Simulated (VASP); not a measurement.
# MgB9N9 in VASP: a series of runs, part 2 of 2

VASP 6.6.1.

## Step 4: Single point, PBE

INCAR

```
SYSTEM = MgB9N9
PREC = Accurate
ENCUT = 520
EDIFF = 1E-6
ISMEAR = -1
SIGMA = 0.05
LREAL = Auto
LASPH = .TRUE.
NELM = 100
ALGO = Fast
ISIF = 2
LWAVE = .FALSE.
LCHARG = .FALSE.
GGA = PE
NBANDS = 52
```

KPOINTS

```
Automatic mesh
0
G
  2 2 1
  0 0 0
```

POSCAR

```
MgB9N9
1.0
    7.5300000000      0.0000000000      0.0000000000
   -3.7650000000      6.5211710000      0.0000000000
    0.0000000000      0.0000000000     13.0000000000
B N Mg
9 9 1
Direct
    0.0005327532      0.0012482421      0.0690638462
    0.0005061831      0.3345969612      0.0688580769
    0.0005471312      0.6679415399      0.0690551538
    0.3338973611      0.0012611232      0.0691172308
    0.3339109339      0.3345984947      0.0688443077
    0.3339073508      0.6679939845      0.0689744615
    0.6671888522      0.0012629634      0.0691416154
    0.6672081887      0.3345922074      0.0691001538
    0.6672163116      0.6679433801      0.0690593846
    0.2227698401      0.1123805832      0.0689788462
    0.2227731806      0.4457277688      0.0687031538
    0.2227732688      0.7790511857      0.0690346154
    0.5561002407      0.1123784363      0.0690732308
    0.5561013137      0.4457125875      0.0690298462
    0.5560991447      0.7790508791      0.0690435385
    0.8894343162      0.1123825767      0.0690059231
    0.8894323688      0.4457122808      0.0690358462
    0.8894340346      0.7790473521      0.0691015385
    1.1713934929      0.3192523245      0.3777796923
```

Potentials or basis: VASP PAW PBE potentials, release 64 (B, N, Mg).

Run with:

```console
> cat potpaw_PBE.64/B/POTCAR potpaw_PBE.64/N/POTCAR potpaw_PBE.64/Mg/POTCAR > POTCAR
> mpirun -np 1 vasp_std > vasp.out
```

OUTCAR:

```text
SYSTEM = MgB9N9
   PREC = Accurate
   ENCUT = 520
   EDIFF = 1E-6
   ISMEAR = -1
   LREAL = Auto
   LASPH = .TRUE.
   NELM = 100
   ISIF = 2
   GGA = PE

 ion  position               nearest neighbor table
   1  0.001  0.001  0.069-  18 1.45  16 1.45  10 1.45
   2  0.001  0.335  0.069-  17 1.45  16 1.45  11 1.45
   3  0.001  0.668  0.069-  18 1.45  12 1.45  17 1.45
   4  0.334  0.001  0.069-  13 1.45  12 1.45  10 1.45
   5  0.334  0.335  0.069-  14 1.45  10 1.45  11 1.45
   6  0.334  0.668  0.069-  12 1.45  15 1.45  11 1.45
[... 10 lines left out ...]
  17  0.889  0.446  0.069-   2 1.45   8 1.45   3 1.45
  18  0.889  0.779  0.069-   1 1.45   9 1.45   3 1.45
  19  0.171  0.319  0.378-

  LATTYP: Found a hexagonal cell.
 ALAT       =     7.5300000000
 C/A-ratio  =     1.7264276228

  Lattice vectors:

 A1 = (   7.5300000000,   0.0000000000,   0.0000000000)
 A2 = (  -3.7650000000,   6.5211710000,   0.0000000000)
 A3 = (   0.0000000000,   0.0000000000,  13.0000000000)

[... 191 lines left out ...]
 cond. band min:       0.5947760978   @ k =   0.5000   0.0000   0.0000
 fundamental gap:      2.9223344936
 Fermi energy:        -1.0805758213

 k-point     1 :       0.0000    0.0000    0.0000
  band No.  band energies     occupation
      1     -21.1329      2.00000
      2     -19.2041      2.00000
      3     -19.2022      2.00000
      4     -19.2020      2.00000
      5     -19.2002      2.00000
      6     -19.2000      2.00000
[... 197 lines left out ...]
     48       2.8883      0.00000
     49       2.8916      0.00000
 [bands above 49 left out]

------------------------ aborting loop because EDIFF is reached ----------------------------------------

  FORCE on cell =-STRESS in cart. coord.  units (eV):
  Direction    XX          YY          ZZ          XY          YZ          ZX
  --------------------------------------------------------------------------------------
  -------------------------------------------------------------------------------------
  Total        1.0255934      1.0295450     -0.1882949     -0.0004551     -0.0059678      0.0002059
  in kB        2.5740791      2.5839969     -0.4725907     -0.0011423     -0.0149782      0.0005167
  external PRESSURE =       1.5618284 kB  Pullay stress =       0.0000000 kB

 VOLUME and BASIS-vectors are now :
 -----------------------------------------------------------------------------
  energy-cutoff  :      520.00
  volume of cell :      638.36
      direct lattice vectors                 reciprocal lattice vectors
     7.530000000  0.000000000  0.000000000     0.132802125  0.076673346  0.000000000
    -3.765000000  6.521171000  0.000000000     0.000000000  0.153346692  0.000000000
     0.000000000  0.000000000 13.000000000     0.000000000  0.000000000  0.076923077

 POSITION                                       TOTAL-FORCE (eV/Angst)
 -----------------------------------------------------------------------------------
     -0.00069      0.00814      0.89783        -0.000259     -0.000186     -0.004176
     -1.25595      2.18196      0.89515        -0.001802      0.001661      0.013248
     -2.51068      4.35576      0.89772         0.001099     -0.001672      0.003820
      2.50950      0.00822      0.89852         0.002592      0.000558     -0.010758
      1.25459      2.18197      0.89498         0.001558      0.001569      0.014877
     -0.00068      4.35610      0.89667        -0.000118      0.001905     -0.009551
[... 11 lines left out ...]
      3.76432      5.08030      0.89832         0.000041      0.000350     -0.001139
      0.08861      2.08190      4.91114         0.000228     -0.001542      0.000092
 -----------------------------------------------------------------------------------
    total drift:                               -0.000594      0.003732     -0.001614

  FREE ENERGIE OF THE ION-ELECTRON SYSTEM (eV)
  ---------------------------------------------------
  free  energy   TOTEN  =      -158.4401048188 eV

  energy  without entropy=     -158.4401048188  energy(sigma->0) =     -158.44010482
```

OSZICAR:

```text
N       E                     dE             d eps       ncg     rms          rms(c)
DAV:   1     0.656182768707E+03    0.65618E+03   -0.28817E+04   424   0.111E+03
DAV:   2    -0.551635617240E+02   -0.71135E+03   -0.68726E+03   644   0.267E+02
DAV:   3    -0.171685762287E+03   -0.11652E+03   -0.11566E+03   488   0.120E+02
[... 13 lines left out ...]
RMM:  17    -0.158440075989E+03   -0.24308E-03   -0.27763E-04   527   0.377E-02    0.117E-02
RMM:  18    -0.158440086260E+03   -0.10271E-04   -0.11080E-04   524   0.215E-02    0.410E-03
RMM:  19    -0.158440102867E+03   -0.16607E-04   -0.41731E-05   519   0.123E-02    0.164E-03
RMM:  20    -0.158440104059E+03   -0.11911E-05   -0.13001E-05   416   0.617E-03    0.880E-04
RMM:  21    -0.158440104819E+03   -0.76030E-06   -0.47450E-06   379   0.301E-03
   1 F= -.15844010E+03 E0= -.15844010E+03  d E =-.304972E-10
```

stdout:

```text
POSCAR found type information on POSCAR B N Mg
 POSCAR found :  3 types and      19 ions
 scaLAPACK will be used
 LDA part: xc-table for (Slater+PW92), standard interpolation
 POSCAR, INCAR and KPOINTS ok, starting setup
 FFT: planning ... GRIDC
 FFT: planning ... GRID_SOFT
 FFT: planning ... GRID
 WAVECAR not read
 entering main loop
```

It took 2.5 min on 1 thread of Intel Xeon 6975P-C (Granite Rapids), shared host; peak memory 0.67 GiB.

What came out:

```
Free energy            : -158.4401 eV
Largest force          : 0.015 eV/Å
Band gap on the k mesh : 2.92 eV, direct
```

Forces on the atoms (eV/Å):
```
B    0.000  0.000 -0.004
B   -0.002  0.002  0.013
B    0.001 -0.002  0.004
B    0.003  0.001 -0.011
B    0.002  0.002  0.015
B    0.000  0.002 -0.010
B   -0.003  0.001 -0.012
B    0.000  0.000 -0.002
B   -0.001 -0.002  0.004
N    0.000  0.001 -0.001
N    0.000 -0.001 -0.007
N    0.000  0.000  0.006
N    0.000  0.000  0.009
N   -0.001 -0.001 -0.005
N    0.000  0.000  0.007
N    0.001  0.000  0.000
N    0.000 -0.001 -0.004
N    0.000  0.000 -0.001
Mg   0.000 -0.002  0.000
```

Caveat: the k mesh is coarse (spacing up to 0.48 Å⁻¹), so the values aren't converged. A hybrid or GW would open this gap; PBE tends to underestimate it.
